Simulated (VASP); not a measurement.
# Li3Zn (Pm-3m) in VASP: a series of runs

One crystal, Li3Zn, is run at these levels: PBEsol+D3(BJ); tasks: single point.

All numbers are computed with VASP 6.6.1; they aren't measurements. Logs are shortened: lines on timing, memory, paths and dates and some standing lists are left out, and cuts for length are marked.

### 1 The crystal as given

The structure is cubic, space group Pm-3m (No. 221). The conventional cell has a = 3.454 Å, b = 3.454 Å, c = 3.454 Å, α = 90.00°, β = 90.00°, γ = 90.00°. Zn (site symmetry m-3m) is surrounded by 12 Li at 2.44 Å. Li (site symmetry 4/mmm) is surrounded by 4 Zn at 2.44 Å and 8 Li at 2.44 Å.

The cell was built by a generator and needn't be a form met in nature.

### 2 Single point, PBEsol+D3(BJ)

Input file INCAR:

```
ALGO = Normal ; EDIFF = 1E-6
ENCUT = 520 ; GGA = PS
ISIF = 2 ; ISMEAR = 1
IVDW = 12 ; LASPH = True
LCHARG = True ; LELF = True
LREAL = False ; LVHAR = True
LWAVE = False ; NBANDS = 18
NELM = 80 ; PREC = Accurate
SIGMA = 0.05
```

Input file KPOINTS:

```
k-points
0
Gamma
  11 11 11
```

Input file POSCAR:

```
Li3Zn
1.0
    3.4543391349      0.0000000000      0.0000000000
    0.0000000000      3.4543391349      0.0000000000
    0.0000000000      0.0000000000      3.4543391349
Zn Li
1 3
Direct
    0.0000000000      0.0000000000      0.0000000000
    0.0000000000      0.5000000000      0.5000000000
    0.5000000000      0.0000000000      0.5000000000
    0.5000000000      0.5000000000      0.0000000000
```

Potentials or basis: VASP PAW PBE potentials, release 64 (Zn, Li_sv).

The run is started by

```sh
cat potpaw_PBE.64/Zn/POTCAR potpaw_PBE.64/Li_sv/POTCAR > POTCAR
mpirun -np 1 vasp_std > vasp.out
```

OUTCAR:

```text
EDIFF = 1E-6
   ENCUT = 520
   GGA = PS
   ISIF = 2
   ISMEAR = 1
   IVDW = 12
   LASPH = True
   LREAL = False
   NELM = 80
   PREC = Accurate
 IVDW          = 12

 ion  position               nearest neighbor table
   1  0.000  0.000  0.000-   2 2.44   3 2.44   4 2.44   2 2.44   3 2.44   2 2.44   4 2.44   2 2.44
                             3 2.44   4 2.44   3 2.44   4 2.44
   2  0.000  0.500  0.500-   1 2.44   3 2.44   4 2.44   1 2.44   4 2.44   1 2.44   3 2.44   1 2.44
                             3 2.44   4 2.44   4 2.44   3 2.44
   3  0.500  0.000  0.500-   1 2.44   2 2.44   4 2.44   1 2.44   4 2.44   2 2.44   4 2.44   4 2.44
                             1 2.44   2 2.44   1 2.44   2 2.44
   4  0.500  0.500  0.000-   1 2.44   2 2.44   3 2.44   2 2.44   3 2.44   1 2.44   3 2.44   3 2.44
                             1 2.44   2 2.44   2 2.44   1 2.44

  LATTYP: Found a simple cubic cell.
 ALAT       =     3.4543391349

  Lattice vectors:

 A1 = (   3.4543391349,   0.0000000000,   0.0000000000)
 A2 = (   0.0000000000,   3.4543391349,   0.0000000000)
 A3 = (   0.0000000000,   0.0000000000,   3.4543391349)

Analysis of symmetry for initial positions (statically):
=====================================================================
 Subroutine PRICEL returns:
 Original cell was already a primitive cell.

 Routine SETGRP: Setting up the symmetry group for a
 simple cubic supercell.

 Subroutine GETGRP returns: Found 48 space group operations
 (whereof 48 operations were pure point group operations)
 out of a pool of 48 trial point group operations.

The static configuration has the point symmetry O_h .

Analysis of symmetry for dynamics (positions and initial velocities):
=====================================================================
 Subroutine PRICEL returns:
 Original cell was already a primitive cell.

 Routine SETGRP: Setting up the symmetry group for a
 simple cubic supercell.

 Subroutine GETGRP returns: Found 48 space group operations
 (whereof 48 operations were pure point group operations)
 out of a pool of 48 trial point group operations.

The dynamic configuration has the point symmetry O_h .

 Subroutine INISYM returns: Found 48 space group operations
 (whereof 48 operations are pure point group operations),
 and found     1 'primitive' translations

----------------------------------------------------------------------------------------

                                     Primitive cell

  volume of cell :      41.2188

  direct lattice vectors                    reciprocal lattice vectors
     3.454339135  0.000000000  0.000000000     0.289490974  0.000000000  0.000000000
     0.000000000  3.454339135  0.000000000     0.000000000  0.289490974  0.000000000
     0.000000000  0.000000000  3.454339135     0.000000000  0.000000000  0.289490974

  length of vectors
     3.454339135  3.454339135  3.454339135     0.289490974  0.289490974  0.289490974

  position of ions in fractional coordinates (direct lattice)
     0.000000000  0.000000000  0.000000000
     0.000000000  0.500000000  0.500000000
     0.500000000  0.000000000  0.500000000
     0.500000000  0.500000000  0.000000000

  ion indices of the primitive-cell ions
   primitive index   ion index
                 1           1
                 2           2
                 3           3
                 4           4

----------------------------------------------------------------------------------------

 KPOINTS: k-points

Automatic generation of k-mesh.
 Grid dimensions read from file:
 generate k-points for:   11   11   11

 Generating k-lattice:

  Cartesian coordinates                     Fractional coordinates (reciprocal lattice)
     0.026317361  0.000000000  0.000000000     0.090909091  0.000000000  0.000000000
     0.000000000  0.026317361  0.000000000     0.000000000  0.090909091  0.000000000
     0.000000000  0.000000000  0.026317361     0.000000000  0.000000000  0.090909091

  Length of vectors
     0.026317361  0.026317361  0.026317361

  Shift w.r.t. Gamma in fractional coordinates (k-lattice)
     0.000000000  0.000000000  0.000000000

 Subroutine IBZKPT returns following result:
 ===========================================

 Found     56 irreducible k-points:

 Following reciprocal coordinates:
            Coordinates               Weight
  0.000000  0.000000  0.000000      1.000000
  0.090909  0.000000  0.000000      6.000000
  0.181818  0.000000  0.000000      6.000000
  0.272727  0.000000  0.000000      6.000000
  0.363636  0.000000  0.000000      6.000000
  0.454545  0.000000  0.000000      6.000000
[... 16 lines left out ...]
  0.181818  0.090909  0.090909     24.000000
  0.272727  0.090909  0.090909     24.000000
 [... further k-points ...]
   k-points           NKPTS =     56   k-points in BZ     NKDIM =     56   number of bands    NBANDS=     18
   number of dos      NEDOS =    301   number of ions     NIONS =      4
   total plane-waves  NPLWV =  21952
   dimension x,y,z NGX =    28 NGY =   28 NGZ =   28
   dimension x,y,z NGXF=    56 NGYF=   56 NGZF=   56
   ions per type =               1   3
   NGX,Y,Z   is equivalent  to a cutoff of  13.48, 13.48, 13.48 a.u.
   NGXF,Y,Z  is equivalent  to a cutoff of  26.95, 26.95, 26.95 a.u.
 SYSTEM =  unknown system
   PREC   = accura    normal or accurate (medium, high low for compatibility)
   ISTART =      0    job   : 0-new  1-cont  2-samecut
   ICHARG =      2    charge: 1-file 2-atom 10-const
   ISPIN  =      1    spin polarized calculation?
   LNONCOLLINEAR =      F non collinear calculations
   LSORBIT =      F    spin-orbit coupling
   LASPH  =      T    aspherical Exc in radial PAW
   ENCUT  =  520.0 eV  38.22 Ry    6.18 a.u.   6.42  6.42  6.42*2*pi/ulx,y,z
   NELM   =     80;   NELMIN=  2; NELMDL= -5     # of ELM steps
   EDIFF  = 0.1E-05   stopping-criterion for ELM
   LREAL  =      F    real-space projection
   EDIFFG = 0.1E-04   stopping-criterion for IOM
   NSW    =      0    number of steps for IOM
   IBRION =     -1    ionic relax: 0-MD 1-quasi-New 2-CG
   NFREE  =      0    steps in history (QN), initial steepest desc. (CG)
   ISIF   =      2    stress and relaxation
   ISYM   =      2    0-nonsym 1-usesym 2-fastsym
   POTIM  = 0.5000    time-step for ionic-motion
   TEBEG  =    0.0;   TEEND  =   0.0 temperature during run
   PSTRESS=    0.0 pullay stress
   NELECT =      21.0000    total number of electrons
   NUPDOWN=      -1.0000    fix difference up-down
   EMIN   =  10.00;   EMAX   =-10.00  energy-range for DOS
   EFERMI =   0.00;   METHOD = LEGACY
   ISMEAR =     1;   SIGMA  =   0.05  broadening in eV -4-tet -1-fermi 0-gaus
   EFERMI_NEDOS =   21; number of points for ismear=-14 and -15
   IALGO  =     38    algorithm
   IMIX   =      4    mixing-type and parameters
     AMIX     =   0.40;   BMIX     =  1.00
     AMIX_MAG =   1.60;   BMIX_MAG =  1.00
  volume/ion in A,a.u.               =      10.30        69.54
  Fermi-wavevector in a.u.,A,eV,Ry     =   1.307524  2.470862 23.260774  1.709619
  Thomas-Fermi vector in A             =   2.438253
   LORBIT       =      0    0 simple, 1 ext, 2 COOP (PROOUT), +10 PAW based schemes
   GGA     = PS    functional components
   LHFCALC =     F    Hartree Fock is set to
   AEXX    =    0.0000 exact exchange contribution
   IVDW    =    12    specifies the selected vdW correction
   LEPSILON=     F    determine dielectric tensor
   LRPA    =     F    only Hartree local field effects (RPA)
 non-spin polarized calculation
 Methfessel and Paxton  Order N= 1 SIGMA  =   0.05
  energy-cutoff  :      520.00
  volume of cell :       41.22
 maximum number of plane-waves:      1141
 NGX is ok and might be reduce to    28
   NGX = 13   NGY = 13   NGZ = 13

 number of electron      21.0000012 magnetization

 Free energy of the ion-electron system (eV)
  ---------------------------------------------------
  ext. energy  EPLUGINS =         0.00000000
  ---------------------------------------------------
  free energy    TOTEN  =        -6.42701696 eV

  energy without entropy =       -6.42687425  energy(sigma->0) =       -6.42696939

 E-fermi :   3.5096     XC(G=0): -10.2570

 val. band max:        3.4946387942   @ k =   0.3636   0.2727   0.2727
 cond. band min:       3.5135045651   @ k =   0.3636   0.2727   0.1818
 fundamental gap:      0.0188657710
 Fermi energy:         3.5095980794

 k-point     1 :       0.0000    0.0000    0.0000
  band No.  band energies     occupation
      1     -41.4061      2.00000
      2     -41.1891      2.00000
      3     -41.1891      2.00000
      4      -4.0905      2.00000
      5      -4.0905      2.00000
      6      -3.8743      2.00000
[... 10 lines left out ...]
     17      16.0061      0.00000
     18      16.0061      0.00000

 k-point     2 :       0.0909    0.0000    0.0000
  band No.  band energies     occupation
      1     -41.4020      2.00000
      2     -41.1927      2.00000
      3     -41.1887      2.00000
      4      -4.0932      2.00000
      5      -4.0775      2.00000
      6      -3.8848      2.00000
[... 10 lines left out ...]
     17      15.2660      0.00000
     18      16.2890      0.00000

 k-point     3 :       0.1818    0.0000    0.0000
  band No.  band energies     occupation
      1     -41.3902      2.00000
      2     -41.2035      2.00000
      3     -41.1883      2.00000
      4      -4.1004      2.00000
      5      -4.0511      2.00000
      6      -3.9126      2.00000
[... 10 lines left out ...]
     17      13.5965      0.00000
     18      16.6215      0.00000

 k-point     4 :       0.2727    0.0000    0.0000
  band No.  band energies     occupation
      1     -41.3724      2.00000
      2     -41.2202      2.00000
      3     -41.1878      2.00000
      4      -4.1099      2.00000
      5      -4.0286      2.00000
      6      -3.9483      2.00000
[... 375 lines left out ...]
      4      -4.0730      2.00000
      5      -4.0730      2.00000
      6      -3.8980      2.00000
[... 10 lines left out ...]
     17      15.1163      0.00000
     18      15.1163      0.00000

 k-point    23 :       0.1818    0.0909    0.0909
  band No.  band energies     occupation
      1     -41.3827      2.00000
      2     -41.2046      2.00000
      3     -41.1938      2.00000
      4      -4.0798      2.00000
      5      -4.0396      2.00000
      6      -3.9241      2.00000
[... 10 lines left out ...]
     17      14.1751      0.00000
     18      15.2703      0.00000

 k-point    24 :       0.2727    0.0909    0.0909
  band No.  band energies     occupation
      1     -41.3654      2.00000
      2     -41.2207      2.00000
      3     -41.1932      2.00000
      4      -4.0887      2.00000
      5      -4.0094      2.00000
      6      -3.9590      2.00000
[... 10 lines left out ...]
     17      14.4428      0.00000
     18      15.6025      0.00000

 [... further k-points ...]

------------------------ aborting loop because EDIFF is reached ----------------------------------------

 Edisp (eV)   -1.37143

 E8    (eV) :    -0.8813

  FORCE on cell =-STRESS in cart. coord.  units (eV):
  Direction    XX          YY          ZZ          XY          YZ          ZX
  --------------------------------------------------------------------------------------
  -------------------------------------------------------------------------------------
  Total       5.16337     5.16337     5.16337     0.00000     0.00000     0.00000
  in kB     200.70065   200.70065   200.70065     0.00000     0.00000     0.00000
  external pressure =      200.70 kB  Pullay stress =        0.00 kB

 VOLUME and BASIS-vectors are now :
 -----------------------------------------------------------------------------
  energy-cutoff  :      520.00
  volume of cell :       41.22
      direct lattice vectors                 reciprocal lattice vectors
     3.454339135  0.000000000  0.000000000     0.289490974  0.000000000  0.000000000
     0.000000000  3.454339135  0.000000000     0.000000000  0.289490974  0.000000000
     0.000000000  0.000000000  3.454339135     0.000000000  0.000000000  0.289490974

 POSITION                                       TOTAL-FORCE (eV/Angst)
 -----------------------------------------------------------------------------------
      0.00000      0.00000      0.00000         0.000000      0.000000      0.000000
      0.00000      1.72717      1.72717         0.000000      0.000000      0.000000
      1.72717      0.00000      1.72717         0.000000      0.000000      0.000000
      1.72717      1.72717      0.00000         0.000000      0.000000      0.000000
 -----------------------------------------------------------------------------------
    total drift:                               -0.000000      0.000000      0.000000

  FREE ENERGIE OF THE ION-ELECTRON SYSTEM (eV)
  ---------------------------------------------------
  free  energy   TOTEN  =        -7.7984498113 eV

  energy  without entropy=       -7.7983070986  energy(sigma->0) =       -7.79840224
```

It took 21 s on 1 thread of Intel Xeon Platinum 8488C (Sapphire Rapids), shared host; peak memory 0.19 GiB.

What came out:

| Item | Value |
| --- | --- |
| Free energy | -7.7984 eV |
| Band gap on the k mesh | none (metal or under the smearing width) |
| Dispersion energy per atom | -0.343 eV |

Caveat: the cutoff is under 1.25 times the usual one of these potentials, so pressure, stress and relaxed cells hold a basis-set (Pulay) error; the PAW data sets were made with another functional, which shifts forces and pressure a little; pairwise dispersion overbinds metals, which lowers pressure and volume.

(Part 1 of 2 ends here.)
